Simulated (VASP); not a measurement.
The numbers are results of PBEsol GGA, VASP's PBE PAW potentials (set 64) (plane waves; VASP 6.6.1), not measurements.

The input files of a VASP run:

INCAR:
```
# general
SYSTEM  = HfS2
PREC    = Accurate
ENCUT   = 520
LREAL   = F
LASPH   = T

# electronic loop
EDIFF   = 1E-7
NELM    = 100
ALGO    = Normal
LMAXMIX = 6

# smearing
ISMEAR  = 0
SIGMA   = 0.05

# functional
GGA     = PS

# ions
IBRION  = 2
NSW     = 30
ISIF    = 4
EDIFFG  = -0.01

# output
LWAVE   = F
LCHARG  = F
```

KPOINTS:
```
K-points
0
G
  7 7 4
```

POSCAR:
```
HfS2
1
    1.7761044592    -3.0763029567     0.0000000000
    1.7761044592     3.0763029567     0.0000000000
    0.0000000000     0.0000000000     5.8511289834
Hf S
1 2
Direct
  0.0000000000   0.0000000000   1.0000000000
  0.3333330000   0.6666670000   0.2446318489
  0.6666670000   0.3333330000   0.7553681511
```

POTCAR, in this order: Hf_pv S (PBE.64 set). Program: vasp_std.

Output of the run:

**OSZICAR**
```
       N       E                     dE             d eps       ncg     rms          rms(c)
DAV:   1     0.957424187498E+02    0.95742E+02   -0.11311E+04   840   0.132E+03
DAV:   2    -0.195449474474E+02   -0.11529E+03   -0.11304E+03  1050   0.266E+02
DAV:   3    -0.255107401954E+02   -0.59658E+01   -0.59525E+01  1148   0.531E+01
DAV:   4    -0.255872033540E+02   -0.76463E-01   -0.76429E-01  1135   0.692E+00
DAV:   5    -0.255886901791E+02   -0.14868E-02   -0.14867E-02  1184   0.900E-01    0.559E+01
DAV:   6    -0.241622076885E+02    0.14265E+01   -0.44357E+00  1008   0.109E+01    0.397E+01
DAV:   7    -0.241067335109E+02    0.55474E-01   -0.17730E+00  1099   0.838E+00    0.356E+00
DAV:   8    -0.240419187417E+02    0.64815E-01   -0.30335E-01  1008   0.359E+00    0.203E+00
DAV:   9    -0.240393230662E+02    0.25957E-02   -0.33319E-02  1169   0.116E+00    0.809E-01
DAV:  10    -0.240393270178E+02   -0.39516E-05   -0.27317E-03  1148   0.315E-01    0.371E-01
DAV:  11    -0.240393915500E+02   -0.64532E-04   -0.73228E-04  1113   0.160E-01    0.369E-01
DAV:  12    -0.240393403886E+02    0.51161E-04   -0.19513E-04  1071   0.802E-02    0.671E-02
DAV:  13    -0.240393412113E+02   -0.82277E-06   -0.10583E-05  1251   0.234E-02    0.741E-03
DAV:  14    -0.240393414271E+02   -0.21575E-06   -0.55389E-07  1148   0.502E-03    0.376E-03
DAV:  15    -0.240393414025E+02    0.24526E-07   -0.30101E-08   791   0.137E-03
   1 F= -.24039341E+02 E0= -.24039341E+02  d E =-.240393E+02
       N       E                     dE             d eps       ncg     rms          rms(c)
DAV:   1    -0.240488659127E+02   -0.95245E-02   -0.95087E-01   840   0.523E+00    0.136E+00
DAV:   2    -0.240509283984E+02   -0.20625E-02   -0.44288E-02  1050   0.134E+00    0.741E-01
DAV:   3    -0.240506888089E+02    0.23959E-03   -0.16282E-03  1092   0.263E-01    0.247E-01
DAV:   4    -0.240506711328E+02    0.17676E-04   -0.31368E-04  1106   0.999E-02    0.986E-02
DAV:   5    -0.240506703955E+02    0.73735E-06   -0.19688E-05  1085   0.284E-02    0.217E-02
DAV:   6    -0.240506684958E+02    0.18997E-05   -0.75277E-06  1071   0.161E-02    0.151E-02
DAV:   7    -0.240506686046E+02   -0.10885E-06   -0.14791E-06  1148   0.651E-03    0.681E-03
DAV:   8    -0.240506685215E+02    0.83164E-07   -0.38469E-07   987   0.340E-03
   2 F= -.24050669E+02 E0= -.24050669E+02  d E =-.113271E-01
       N       E                     dE             d eps       ncg     rms          rms(c)
DAV:   1    -0.240520709228E+02   -0.14023E-02   -0.57379E-01   840   0.407E+00    0.104E+00
DAV:   2    -0.240533625316E+02   -0.12916E-02   -0.27056E-02  1036   0.104E+00    0.570E-01
DAV:   3    -0.240532214478E+02    0.14108E-03   -0.91764E-04  1106   0.199E-01    0.200E-01
DAV:   4    -0.240532086736E+02    0.12774E-04   -0.18516E-04  1085   0.759E-02    0.769E-02
DAV:   5    -0.240532080406E+02    0.63304E-06   -0.10859E-05  1085   0.212E-02    0.173E-02
DAV:   6    -0.240532068804E+02    0.11602E-05   -0.52471E-06  1043   0.132E-02    0.118E-02
DAV:   7    -0.240532069598E+02   -0.79433E-07   -0.74108E-07  1134   0.474E-03
   3 F= -.24053207E+02 E0= -.24053207E+02  d E =-.138656E-01
       N       E                     dE             d eps       ncg     rms          rms(c)
DAV:   1    -0.240607545246E+02   -0.75476E-02   -0.33879E-01   840   0.404E+00    0.654E-01
DAV:   2    -0.240559859440E+02    0.47686E-02   -0.19859E-02  1064   0.942E-01    0.289E-01
DAV:   3    -0.240553407055E+02    0.64524E-03   -0.16752E-03  1146   0.245E-01    0.130E-01
DAV:   4    -0.240551696340E+02    0.17107E-03   -0.29256E-04  1109   0.106E-01    0.786E-02
DAV:   5    -0.240551283802E+02    0.41254E-04   -0.94262E-05  1064   0.605E-02    0.329E-02
DAV:   6    -0.240551294322E+02   -0.10521E-05   -0.87891E-06  1057   0.202E-02    0.157E-02
DAV:   7    -0.240551298037E+02   -0.37149E-06   -0.16159E-06  1106   0.733E-03    0.556E-03
DAV:   8    -0.240551298116E+02   -0.78521E-08   -0.14647E-07   679   0.258E-03
   4 F= -.24055130E+02 E0= -.24055130E+02  d E =-.192285E-02
       N       E                     dE             d eps       ncg     rms          rms(c)
DAV:   1    -0.240574166593E+02   -0.22869E-02   -0.11993E-01   840   0.240E+00    0.390E-01
DAV:   2    -0.240557405612E+02    0.16761E-02   -0.69816E-03  1064   0.560E-01    0.174E-01
DAV:   3    -0.240555113366E+02    0.22922E-03   -0.59681E-04  1176   0.147E-01    0.777E-02
DAV:   4    -0.240554509661E+02    0.60371E-04   -0.10276E-04  1103   0.622E-02    0.470E-02
DAV:   5    -0.240554360556E+02    0.14910E-04   -0.34162E-05  1071   0.363E-02    0.194E-02
DAV:   6    -0.240554364684E+02   -0.41279E-06   -0.31583E-06  1022   0.121E-02    0.928E-03
DAV:   7    -0.240554366161E+02   -0.14775E-06   -0.58134E-07  1064   0.439E-03    0.323E-03
DAV:   8    -0.240554366126E+02    0.35054E-08   -0.52296E-08   546   0.156E-03
   5 F= -.24055437E+02 E0= -.24055437E+02  d E =-.222965E-02
```

**OUTCAR**
```
------------------------ aborting loop because EDIFF is reached ----------------------------------------
  FORCE on cell =-STRESS in cart. coord.  units (eV):
  Direction    XX          YY          ZZ          XY          YZ          ZX
  --------------------------------------------------------------------------------------
  Total        0.2923470      0.2923470      0.2895789     -0.0000000      0.0000000      0.0000000
  in kB        7.3255788      7.3255777      7.2562166     -0.0000000      0.0000000      0.0000000
  external PRESSURE =       7.3024577 kB  Pullay stress =       0.0000000 kB
  volume of cell :       63.94
      direct lattice vectors                 reciprocal lattice vectors
     1.788010023 -3.096923970 -0.000000000     0.279640491 -0.161450525 -0.000000000
     1.788010023  3.096923970  0.000000000     0.279640491  0.161450525  0.000000000
     0.000000000 -0.000000000  5.773468318    -0.000000000 -0.000000000  0.173206112
  FREE ENERGIE OF THE ION-ELECTRON SYSTEM (eV)
  ---------------------------------------------------
  free  energy   TOTEN  =       -24.0554366126 eV

  energy  without entropy=      -24.0554366126  energy(sigma->0) =      -24.05543661

 reached required accuracy - stopping structural energy minimisation
```
(Selected blocks of OUTCAR.)

### CONTCAR
```
HfS2
   1.00000000000000
     1.7880100231867362   -3.0969239696312467   -0.0000000000000000
     1.7880100231867362    3.0969239696312467    0.0000000000000000
     0.0000000000000000   -0.0000000000000000    5.7734683180274731
  Hf              S
     1     2
Direct
     0.0000000000000000    0.0000000000000000    0.0000000000000000
     0.3333330000000032    0.6666669999999968    0.2511221497454020
     0.6666669999999968    0.3333330000000032    0.7488778502545981
```

Without a dispersion term in the relaxation, distances and binding between the weakly bound layers, chains or molecules are unreliable, and so is what depends on them.

The compound is HfS2 in the 1T layered structure. This cell is one point of a volume scan, at 0.97 of the reference volume. Symmetry was kept, so distortions that lower it aren't found.
